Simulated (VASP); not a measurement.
Records of electronic-structure calculations.

```cif
data_ti2cf2
_symmetry_space_group_name_H-M 'P 1'
_symmetry_Int_Tables_number 1
_cell_length_a 3.0327
_cell_length_b 3.0327
_cell_length_c 22.2755
_cell_angle_alpha 90.000
_cell_angle_beta 90.000
_cell_angle_gamma 120.000
_cell_volume 177.43
loop_
_atom_site_label
_atom_site_type_symbol
_atom_site_fract_x
_atom_site_fract_y
_atom_site_fract_z
_atom_site_occupancy
F1 F 0.33333 0.66667 0.39238 1
F2 F 0.66667 0.33333 0.60762 1
Ti3 Ti 0.66667 0.33333 0.44845 1
Ti4 Ti 0.33333 0.66667 0.55155 1
C5 C 0.00000 0.00000 0.50000 1
_calc_subject 'Ti2CF2 MXene monolayer in VASP'
_calc_method 'PBE with D3(BJ), no spin polarisation; plane waves and PAW (F, Ti, C) (and 1 further level or step)'
_calc_program 'VASP 6.6.1'
_calc_settings_of_one_run 'PAW datasets (F, Ti, C), PAW release PBE 64, 12×12×1 k-mesh, ENCUT 520 eV, ISMEAR -1, SIGMA 0.05 eV'
_calc_notes 'Values taken over the cell’s volume include its vacuum.'
_calc_work_function_of_the_clean_slab '4.97 eV'
_calc_polarisability_per_area_of_the_slab_or_monolayer '0.400 Å'
```

Wall times in the study that this comes from, which may hold more runs than are used here (VASP, PBE+D3(BJ), Ti2CF2, 5 atoms, k-mesh 12×12×1, cutoff 520 eV), all on 2 MPI ranks of Intel Xeon 6975P-C (Granite Rapids), shared host:

| run | runs | wall time |
| --- | --- | --- |
| cell relaxation | 1 | 1.8 min |
| SCF and DOS | 1 | 26 s |
| SCF | 3 | 24 to 32 s each |

[Lines on the potential files, build, host, timing and source positions are cut from VASP's logs without a mark.]

[Logs are printed without paths, hosts, clocks, repeated set-up lines and the standing remarks that a program may print on its own settings, such as how far it seeks lower states.]

[Hosts, paths, dates, database ids (printed as entryN), source tags and the programs' standing remarks are cut or masked in the printed files.]

[Runs that stopped without an error message from VASP are left out.]

[In band tables of VASP the shares of atoms and orbitals are scaled to a sum of 1 inside the atoms' spheres.]
